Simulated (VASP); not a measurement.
ZrO2 (fluorite): the PBEsol mean ε∞ (DFPT) against the volume, with the cell scaled uniformly; PBEsol's own equilibrium is at 10.843 Å³/atom. VASP (PAW), 520 eV cut-off, 9×9×9 Γ-centred mesh, Gaussian smearing of 0.010 eV, potentials Zr_sv O.  Fit the value as a straight line in ln V.

```json
[
 {"V (Å³/atom)": "9.867", "PBEsol mean ε∞ (DFPT)": "5.78"},
 {"V (Å³/atom)": "10.193", "PBEsol mean ε∞ (DFPT)": "5.79"},
 {"V (Å³/atom)": "10.518", "PBEsol mean ε∞ (DFPT)": "5.82"},
 {"V (Å³/atom)": "10.843", "PBEsol mean ε∞ (DFPT)": "5.85"},
 {"V (Å³/atom)": "11.169", "PBEsol mean ε∞ (DFPT)": "5.89"},
 {"V (Å³/atom)": "11.494", "PBEsol mean ε∞ (DFPT)": "5.93"}
]
```

Task: Fit the rows as the text says and predict the value at 9.542.

Result: The slope against ln V is 1.01. The line misses the rows by up to 0.02 and gives 5.73 at 9.542. The run gave 5.77, +0.04 from the line.

Left out are failed runs and those whose mesh is unfit for this quantity.

The compound is ZrO2 in the fluorite structure, the high-temperature cubic form, which is unstable at 0 K; the monoclinic form is the stable one.
